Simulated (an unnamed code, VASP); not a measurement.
# ZrSnSe3S (1T-SnSe2 under 1T-ZrSSe, AB) in two plane-wave programs, part 2 of 2

Aim: how closely do two programs agree when they are given the same cell, functional and k mesh? Of the first pair: The structure shown is the start of the unnamed-code relaxation below; VASP solves that cell, so the two are compared at the walk's first step.

VASP 6.6.1 and the unnamed code.

So far: Starting point; the unnamed code: relaxation, PBE with D3(BJ); VASP: single point, PBE with D3(BJ), start cell, pair 1.

## (3) VASP: single point, PBE with D3(BJ), start cell, pair 1 (continued)

Level of this step: PBE with D3(BJ); plane waves and PAW (Se, Sn_d, Zr_sv, S) (VASP).

Numbers of over 12 decimals in the logs are rounded to 6 here.

From OUTCAR (step 3):

```text
ion  position               nearest neighbor table
   1  0.667  0.333  0.411-   4 2.44   4 2.44   4 2.44
   2  0.333  0.667  0.455-   4 2.44   4 2.44   4 2.44
   3  0.000  0.000  0.520-   5 2.82   5 2.82   5 2.82
   4  0.000  0.000  0.433-   2 2.44   2 2.44   2 2.44   1 2.44   1 2.44   1 2.44
   5  0.333  0.667  0.557-   6 2.68   6 2.68   6 2.68   3 2.82   3 2.82   3 2.82
   6  0.667  0.333  0.589-   5 2.68   5 2.68   5 2.68

  LATTYP: Found a hexagonal cell.
 ALAT       =     3.8050000000
 C/A-ratio  =    12.6183303548

 Subroutine GETGRP returns: Found  6 space group operations
 (whereof  6 operations were pure point group operations)

The static configuration has the point symmetry C_3v.

 Found     19 irreducible k-points:

   k-points           NKPTS =     19   k-points in BZ     NKDIM =     19   number of bands    NBANDS=     31

   dimension x,y,z NGX =    28 NGY =   28 NGZ =  320
   dimension x,y,z NGXF=    56 NGYF=   56 NGZF=  640

   ENCUT  =  400.0 eV  29.40 Ry    5.42 a.u.   6.20  6.20 78.30*2*pi/ulx,y,z

   NELECT =      50.0000    total number of electrons

 k-points in reciprocal lattice and weights: Automatic mesh
   0.00000000  0.00000000  0.00000000       0.007
   0.08333333  0.00000000  0.00000000       0.042
   0.16666667  0.00000000  0.00000000       0.042
   0.25000000  0.00000000  0.00000000       0.042
   0.33333333  0.00000000  0.00000000       0.042
   0.41666667  0.00000000  0.00000000       0.042
   0.50000000  0.00000000  0.00000000       0.021
   0.08333333  0.08333333  0.00000000       0.042
   0.16666667  0.08333333  0.00000000       0.083
[...]
0.33333333  0.25000000  0.00000000       0.083
   0.33333333  0.33333333  0.00000000       0.014

 dipolmoment           0.000000      0.000000      0.017557 electrons x Angstroem

 average (electrostatic) potential at core
       1 -61.0593       2 -61.0866       3 -60.6160       4-110.5011       5 -87.9945
       6 -94.0934

 E-fermi :  -2.9851

 k-point     1 :       0.0000    0.0000    0.0000
  band No.  band energies     occupation
    ...
     21      -5.1364      2.00000
     22      -4.8111      2.00000
     23      -3.8222      2.00000
     24      -3.2655      1.99268
     25      -3.2655      1.99268
     26      -2.1941      0.00000
     27      -2.0390      0.00000
     28      -2.0390      0.00000
     29      -1.5796      0.00000
     30      -0.6045      0.00000
    ...

 k-point     2 :       0.0833    0.0000    0.0000
  band No.  band energies     occupation
    ...
     21      -4.6664      2.00000
     22      -4.4313      2.00000
     23      -3.7493      2.00000
     24      -3.5218      1.99996
     25      -3.4521      1.99982
     26      -2.0136      0.00000
     27      -1.8302      0.00000
     28      -1.7136      0.00000
     29      -1.3878      0.00000
     30      -0.4091      0.00000
    ...

 k-point     3 :       0.1667    0.0000    0.0000
  band No.  band energies     occupation
    ...
     21      -4.6839      2.00000
     22      -4.1994      2.00000
     23      -4.1219      2.00000
     24      -3.7682      2.00000
     25      -3.3577      1.99884
     26      -2.1414      0.00000
     27      -1.4511      0.00000
     28      -1.2066      0.00000
     29      -0.9729      0.00000
     30      -0.0730      0.00000
    ...

 Edisp (eV)   -1.88781

  Total      13.27650    13.27650     7.26879     0.00000    -0.00000    -0.00000
  in kB      35.33438    35.33439    19.34533     0.00000    -0.00000    -0.00000
  external pressure =       30.00 kB  Pullay stress =        0.00 kB

  energy-cutoff  :      400.00
  volume of cell :      602.00
      direct lattice vectors                 reciprocal lattice vectors
     3.805000000  0.000000000  0.000000000     0.262812089  0.151734615  0.000000000
    -1.902500000  3.295227000  0.000000000     0.000000000  0.303469230  0.000000000
     0.000000000  0.000000000 48.012747000     0.000000000  0.000000000  0.020827802

 POSITION                                       TOTAL-FORCE (eV/Angst)
 -----------------------------------------------------------------------------------
      1.90250      1.09841     19.75000         0.000000     -0.000000     -6.002310
     -0.00000      2.19682     21.86049        -0.000000      0.000000      6.020178
      0.00000      0.00000     24.96049        -0.000000     -0.000000      1.516441
      0.00000      0.00000     20.80524         0.000000      0.000000      0.019280
     -0.00000      2.19682     26.73517         0.000000      0.000000      0.041838
      1.90250      1.09841     28.26275        -0.000000     -0.000000     -1.595427
 -----------------------------------------------------------------------------------
    total drift:                                0.000000     -0.000001      0.000174

  FREE ENERGIE OF THE ION-ELECTRON SYSTEM (eV)
  ---------------------------------------------------
  free  energy   TOTEN  =       -30.5093462896 eV

  energy  without entropy=      -30.5087744849  energy(sigma->0) =      -30.50906039

 vacuum level on the upper side and lower side of the slab         2.689         2.436

 total charge
# of ion       s       p       d       tot
------------------------------------------
    1        1.479   2.538   0.060   4.077
    2        1.481   2.532   0.061   4.074
    3        1.469   2.323   0.022   3.814
    4        1.055   1.386  10.306  12.748
    5        2.156   5.992   1.341   9.489
    6        1.346   2.352   0.000   3.698
--------------------------------------------------
tot          8.986  17.124  11.790  37.900

[... 3 further parts left out ...]
```

## (4) Differences

Known differences besides the potentials themselves: the unnamed code cuts the interaction across the vacuum, VASP repeats the sheet with a dipole correction (LDIPOL); the data sets hold 80 valence electrons in the unnamed code (on its default PAW (the set named soft_2) files) and 50 in VASP; the cutoff is 420 eV in the unnamed code and 400 eV in VASP. Total energies have different zeros and are not compared.

Forces (eV/Å; atoms numbered as in POSCAR):

| atom | unnamed code x, y, z | VASP x, y, z |
| --- | --- | --- |
| Se1 | 0.000, 0.000, -5.981 | 0.000, 0.000, -6.002 |
| Se2 | 0.000, 0.000, 5.998 | 0.000, 0.000, 6.020 |
| Se3 | 0.000, 0.000, 1.528 | 0.000, 0.000, 1.516 |
| Sn4 | 0.000, 0.000, 0.020 | 0.000, 0.000, 0.019 |
| Zr5 | 0.000, 0.000, 0.038 | 0.000, 0.000, 0.042 |
| S6 | 0.000, 0.000, -1.603 | 0.000, 0.000, -1.595 |

The forces differ by 8.0 meV/Å r.m.s., which is 0.4 % of the r.m.s. force of 2.070 eV/Å (both taken over all components). Where the cell holds vacuum, a pressure given here is an average over it and none of the material.

## (5) the unnamed code: relaxation, PBE with D3(BJ)

This run makes the geometry at which the two programs are then compared.

The structure compared here is the end of the unnamed-code relaxation.

This is the run of step 2 again, met here at its other cell.

## (6) VASP: single point, PBE with D3(BJ), relaxed cell, pair 2

The same cell, functional, mesh and smearing now go to VASP, with its own data sets.

INCAR reads:

```
SYSTEM = ZrSnSe3S
PREC = Accurate
ENCUT = 400
EDIFF = 1E-06
NELM = 120
ISMEAR = -1
SIGMA = 0.05
LREAL = .FALSE.
ALGO = Normal
GGA = PE
IVDW = 12
NBANDS = 31
LASPH = .TRUE.
LORBIT = 11
LWAVE = .FALSE.
LCHARG = .FALSE.
ISIF = 2
LDIPOL = .TRUE.
IDIPOL = 3
DIPOL = 0.5 0.5 0.494
LVHAR = .TRUE.
GGA_COMPAT = .FALSE.
EFERMI = MIDGAP
NELMDL = -8
KPAR = 2
```

POSCAR reads:

```
ZrSnSe3S
1.0
    3.7612395042      0.0000000000      0.0000000000
   -1.8806197521      3.2573289604      0.0000000000
    0.0000000000      0.0000000000     48.0127468241
Se Sn Zr S
3 1 1 1
Direct
    0.6666666667      0.3333333333      0.3963645646
    0.3333333333      0.6666666667      0.4638557595
    0.0000000000      0.0000000000      0.5263208838
    0.0000000000      0.0000000000      0.4300898253
    0.3333333333      0.6666666667      0.5601105807
    0.6666666667      0.3333333333      0.5885988137
```

KPOINTS reads:

```
Automatic mesh
0
Gamma
12 12 1
0 0 0
```

PAW data sets: Se, Sn_d, Zr_sv and S (PBE family, release 64).

Run with:

```console
$ mpirun -np 2 vasp_std
```

Log:

```text
[... set-up lines as in an earlier step ...]
 entering main loop
       N       E                     dE             d eps       ncg     rms          rms(c)
DAV:   1     0.412017309632E+03    0.41202E+03   -0.18054E+04  1450   0.102E+03
DAV:   2     0.201696515271E+02   -0.39185E+03   -0.38413E+03  1637   0.267E+02
DAV:   3    -0.309171762971E+02   -0.51087E+02   -0.50662E+02  1580   0.109E+02
DAV:   4    -0.343021327766E+02   -0.33850E+01   -0.33742E+01  2023   0.256E+01
[...]
DAV:  25    -0.322840884227E+02   -0.44087E-05   -0.95038E-08   925   0.893E-04    0.195E-04
DAV:  26    -0.322840913506E+02   -0.29279E-05   -0.72013E-08   933   0.668E-04    0.101E-04
DAV:  27    -0.322840923238E+02   -0.97326E-06   -0.26088E-08   932   0.447E-04
   1 F= -.34133973E+02 E0= -.34133820E+02  d E =-.307239E-03
```

From OUTCAR (step 6):

```text
 Edisp (eV)   -1.84988

  Total      -0.01320    -0.01320     0.02610     0.00000     0.00000     0.00000
  in kB      -0.03596    -0.03596     0.07108     0.00000     0.00000     0.00000
  external pressure =       -0.00 kB  Pullay stress =        0.00 kB

 POSITION                                       TOTAL-FORCE (eV/Angst)
 -----------------------------------------------------------------------------------
      1.88062      1.08578     19.03055        -0.000000     -0.000000     -0.015937
     -0.00000      2.17155     22.27099        -0.000000     -0.000000      0.015636
      0.00000      0.00000     25.27011         0.000000     -0.000000     -0.016972
      0.00000      0.00000     20.64979         0.000000      0.000000      0.000124
     -0.00000      2.17155     26.89245        -0.000000      0.000000      0.004361
      1.88062      1.08578     28.26025        -0.000000     -0.000000      0.012788
 -----------------------------------------------------------------------------------
    total drift:                                0.000000      0.000000      0.000678

  FREE ENERGIE OF THE ION-ELECTRON SYSTEM (eV)
  ---------------------------------------------------
  free  energy   TOTEN  =       -34.1339733942 eV

  energy  without entropy=      -34.1336661557  energy(sigma->0) =      -34.13381977

[... 1 part as in an earlier step ...]

[... 2 further parts left out ...]
[key lines of the parts left out:]
E-fermi :  -2.8757
```

## (7) Differences

What differs besides the data sets and the points named for the pairs above, as far as they apply: the data sets hold 80 valence electrons in the unnamed code (on its default PAW (the set named soft_2) files) and 50 in VASP. Total energies have different zeros and are not compared.

Both answers:

| quantity | unnamed code | VASP | difference |
| --- | --- | --- | --- |
| gap on the k mesh (eV) | 0.542 | 0.539 | +0.003 |

The largest component of a force difference here is 17 meV/Å. A gap on the mesh is an upper bound, since the band edges may lie between its points. Where the cell holds vacuum, a pressure given here is an average over it and none of the material.

## (8) Summary of results

```
r.m.s. force difference (single point, PBE with D3(BJ), start cell, pair 1)           : 0.39 % of the r.m.s. force
difference in gap on the k mesh (single point, PBE with D3(BJ), relaxed cell, pair 2) : 0.0026 eV
r.m.s. force difference (single point, PBE with D3(BJ), relaxed cell, pair 2)         : 7.3 meV/Å
```

The r.m.s. force difference is 7.3 meV/Å (single point, PBE with D3(BJ), relaxed cell, pair 2), within the 12 meV/Å picked in this series as the mark of a large difference. The data sets hold unlike numbers of valence electrons (80 in the unnamed code and 50 in VASP), so part of the differences may come from the potentials. How closely two codes agree says nothing of how well the functional describes the real material.

[Lines on the potential files, build, host, timing and source positions are cut from VASP's logs without a mark.]

[Logs are printed without paths, hosts, clocks, repeated set-up lines and the standing remarks that a program may print on its own settings, such as how far it seeks lower states.]

[Hosts, paths, dates, database ids (printed as entryN), source tags and the programs' standing remarks are cut or masked in the printed files.]

[VASP runs that did not converge can be left out without a line of their own.]
